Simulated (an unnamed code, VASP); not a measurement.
# In27P26S (S_P) in two plane-wave programs, part 2 of 2

One calculation is typed for both programs; each brings its own data sets. How far apart do they land? Of the first pair: The structure shown is the start of the unnamed-code relaxation below; VASP solves that cell, so the two are compared at the walk's first step.

VASP 6.6.1 and the unnamed code.

So far. Step 3 (VASP: single point, r2SCAN, start cell, pair 1): The run ends at a pressure of -1.08 GPa, with forces up to 1.3 eV/Å.

**5. The unnamed code: relaxation, r2SCAN**

This run makes the geometry at which the two programs are then compared.

The structure compared here is the end of the unnamed-code relaxation.

This is the run of step 2 again, met here at its other cell.

**6. VASP: single point, r2SCAN, relaxed atoms in a fixed cell, pair 2**

The same cell, functional and mesh now go to VASP, with its own data sets.

Input file INCAR:

```
SYSTEM = In27P26S
PREC = Accurate
ENCUT = 440
EDIFF = 1E-06
NELM = 120
ISMEAR = 0
SIGMA = 0.01
LREAL = Auto
ALGO = Normal
METAGGA = R2SCAN
LASPH = .TRUE.
NELECT = 486
NBANDS = 281
LORBIT = 11
LWAVE = .FALSE.
LCHARG = .FALSE.
ISIF = 2
ISYM = 0
GGA_COMPAT = .FALSE.
EFERMI = MIDGAP
LMIXTAU = .TRUE.
```

Input file POSCAR:

```
In27P26S
1.0
    0.0000000000      8.8613319900      8.8613319900
    8.8613319900      0.0000000000      8.8613319900
    8.8613319900      8.8613319900      0.0000000000
In P S
27 26 1
Direct
    0.0002600000      0.0000900000      0.9996400000
    0.0006100000      0.0003600000      0.3326700000
    0.0001700000      0.0002100000      0.6662000000
    0.0008800000      0.3330200000      0.0000200000
    0.0006100000      0.3330300000      0.3324700000
    0.9997000000      0.3321000000      0.6672600000
    0.0003500000      0.6672700000      0.9990800000
    0.9997800000      0.6675600000      0.3316500000
    0.9998800000      0.6675900000      0.6671300000
    0.3331600000      0.0006800000      0.0000900000
    0.3331700000      0.0007000000      0.3323800000
    0.3321800000      0.9996700000      0.6671500000
    0.3330700000      0.3332400000      0.0000100000
    0.3305700000      0.3303900000      0.3298300000
    0.3307000000      0.3302700000      0.6757000000
    0.3322600000      0.6677500000      0.9990400000
    0.3306700000      0.6763700000      0.3297300000
    0.3325700000      0.6678700000      0.6671300000
    0.6670700000      0.0005700000      0.9992200000
    0.6679900000      0.9994500000      0.3315600000
    0.6679000000      0.9993900000      0.6672700000
    0.6678400000      0.3323400000      0.9989400000
    0.6762300000      0.3303600000      0.3296600000
    0.6679100000      0.3324100000      0.6669300000
    0.6678800000      0.6678700000      0.9988000000
    0.6682300000      0.6680700000      0.3309900000
    0.6670100000      0.6667400000      0.6662700000
    0.0834700000      0.0833700000      0.0829700000
    0.0834900000      0.0833700000      0.4164600000
    0.0831400000      0.0830600000      0.7500000000
    0.0834100000      0.4173800000      0.0827700000
    0.0825900000      0.4175900000      0.4172500000
    0.0827400000      0.4176000000      0.7487300000
    0.0832700000      0.7504600000      0.0826100000
    0.0827200000      0.7490900000      0.4171600000
    0.0835100000      0.7505700000      0.7495000000
    0.4172100000      0.0836000000      0.0827400000
    0.4179500000      0.0824100000      0.4171400000
    0.4179000000      0.0823100000      0.7488100000
    0.4178800000      0.4178600000      0.0818500000
    0.4180100000      0.4178900000      0.7487100000
    0.4179200000      0.7493900000      0.0817600000
    0.4181900000      0.7494100000      0.4171000000
    0.4173400000      0.7501700000      0.7495300000
    0.7506000000      0.0833300000      0.0825300000
    0.7493600000      0.0823600000      0.4172600000
    0.7505500000      0.0834100000      0.7496300000
    0.7495600000      0.4178300000      0.0816900000
    0.7493200000      0.4180100000      0.4169500000
    0.7502000000      0.4171000000      0.7494400000
    0.7506700000      0.7508700000      0.0820300000
    0.7502800000      0.7499800000      0.4165300000
    0.7504000000      0.7499500000      0.7493400000
    0.4168600000      0.4169300000      0.4162600000
```

Input file KPOINTS:

```
Points of the shifted mesh
8
Reciprocal
 0.2500000000  0.2500000000  0.2500000000 1
 0.2500000000  0.2500000000  0.7500000000 1
 0.2500000000  0.7500000000  0.2500000000 1
 0.2500000000  0.7500000000  0.7500000000 1
 0.7500000000  0.2500000000  0.2500000000 1
 0.7500000000  0.2500000000  0.7500000000 1
 0.7500000000  0.7500000000  0.2500000000 1
 0.7500000000  0.7500000000  0.7500000000 1
```

PAW data sets: In_d, P and S (PBE family, release 64).

Started as:

```
$ export OMP_NUM_THREADS=3
$ mpirun -np 1 vasp_std
```

Output:

```text
[banner, memory and clock lines left out]
running    1 mpi-ranks, on    1 nodes
[...]
Offloading initialized ...    1 GPUs detected
[...]
[... a notice as in an earlier step ...]

 LDA part: xc-table for (None), standard interpolation
 POSCAR, INCAR and KPOINTS ok, starting setup
[...]
entering main loop
       N       E                     dE             d eps       ncg     rms          rms(c)
DAV:   1     0.485453742336E+04    0.48545E+04   -0.19075E+05  4496   0.182E+03
DAV:   2     0.947718742805E+02   -0.47598E+04   -0.46840E+04  4496   0.520E+02
DAV:   3    -0.868698092976E+03   -0.96347E+03   -0.90808E+03  4922   0.243E+02
DAV:   4    -0.970199385863E+03   -0.10150E+03   -0.10017E+03  5480   0.735E+01
DAV:   5    -0.974185857965E+03   -0.39865E+01   -0.39612E+01  6240   0.137E+01BRMIX: very serious problems
 the old and the new charge density differ
 old charge density:   487.00000 new  486.00000
    0.445E+01
DAV:   6    -0.877178276516E+03    0.97008E+02   -0.52636E+01  5856   0.433E+01    0.197E+01
DAV:   7    -0.876851816843E+03    0.32646E+00   -0.11518E+01  5616   0.668E+00    0.119E+01
DAV:   8    -0.877211323261E+03   -0.35951E+00   -0.98353E-01  6032   0.299E+00    0.384E+00
DAV:   9    -0.877181733879E+03    0.29589E-01   -0.28182E-01  5176   0.121E+00    0.104E+00
[...]
DAV:  17    -0.877186365814E+03   -0.65133E-05   -0.34031E-06  3664   0.200E-02    0.543E-02
DAV:  18    -0.877186366894E+03   -0.10798E-05   -0.15232E-06  3160   0.769E-03    0.505E-02
DAV:  19    -0.877186367876E+03   -0.98175E-06   -0.18326E-06  3392   0.290E-03
   1 F= -.87718637E+03 E0= -.87718637E+03  d E =0.000000E+00
```

Parts of OUTCAR (step 6):

```text
  Total      -10.3622206    -10.3613899    -10.3658198     -0.3360483     -0.3397044     -0.3277275
  in kB      -11.9298889    -11.9289325    -11.9340325     -0.3868880     -0.3910972     -0.3773083
  external PRESSURE =     -11.9309513 kB  Pullay stress =       0.0000000 kB

 POSITION                                       TOTAL-FORCE (eV/Angst)
 -----------------------------------------------------------------------------------
      8.85894      8.86045      0.00310        -0.000717     -0.002790      0.000655
      2.95109      2.95330      0.00860        -0.000737     -0.001251      0.007703
      5.90528      5.90493      0.00337         0.002618      0.004954     -0.002234
      2.95118      0.00798      2.95880         0.001598     -0.001200     -0.000068
      5.89722      2.95153      2.95649        -0.001315     -0.002058      0.003520
      8.85566     14.77149     11.80152        -0.001929      0.001995     -0.000179
     14.76608      8.85628      5.91600         0.003385      0.000669     -0.004303
      8.85433     11.79824     14.77485        -0.000158     -0.003200      0.001342
     11.82740     14.77193     14.77601         0.000132      0.000227      0.000196
      0.00682      2.95304      2.95827        -0.000774     -0.002300     -0.002094
      2.95153      5.89766      2.95853         0.000170     -0.000342     -0.001037
     14.77025      8.85539     11.80197         0.001738      0.000275     -0.000129
      2.95304      2.95153      5.90439         0.000337     -0.000757     -0.001756
      5.85043      5.85202      5.85699        -0.015274     -0.015829     -0.016296
[...]
-----------------------------------------------------------------------------------
    total drift:                                0.010638      0.009311     -0.018609

  FREE ENERGIE OF THE ION-ELECTRON SYSTEM (eV)
  ---------------------------------------------------
  free  energy   TOTEN  =      -877.1863678759 eV

  energy  without entropy=     -877.1863678759  energy(sigma->0) =     -877.18636788

[... 1 part as in an earlier step ...]

[... 1 further part left out ...]
```

The run ends at a pressure of -1.19 GPa, with forces up to 0.033 eV/Å.

**7. Differences**

Compared:

```tsv
quantity	unnamed code	VASP	difference
gap on the k mesh (eV)	1.592	1.593	-0.001
```

A gap on the mesh is an upper bound, since the band edges may lie between its points. The cell carries a charge of +1 e against a uniform background, so its pressure also hangs on how the neutralising background is counted, and in a defect's cell a gap may be the spacing between its levels.

**8. Summary of results**

| Item | Value |
| --- | --- |
| r.m.s. force difference (single point, r2SCAN, start cell, pair 1) | 1.5 % of the r.m.s. force |
| difference in gap on the k mesh (single point, r2SCAN, relaxed atoms in a fixed cell, pair 2) | -9.2e-4 eV |

The r.m.s. force difference is 1.5 % of the r.m.s. force (single point, r2SCAN, start cell, pair 1), within the 3 % picked in this series as the mark of a large difference. Such differences can come from data sets, numerical settings and the points named under the comparisons, not from the functional's error against experiment.

[Lines on the potential files, build, host, timing and source positions are cut from VASP's logs without a mark.]

[Logs are printed without paths, hosts, clocks, repeated set-up lines and the standing remarks that a program may print on its own settings, such as how far it seeks lower states.]

[Hosts, paths, dates, database ids (printed as entryN), source tags and the programs' standing remarks are cut or masked in the printed files.]

[VASP runs that did not converge can be left out without a line of their own.]
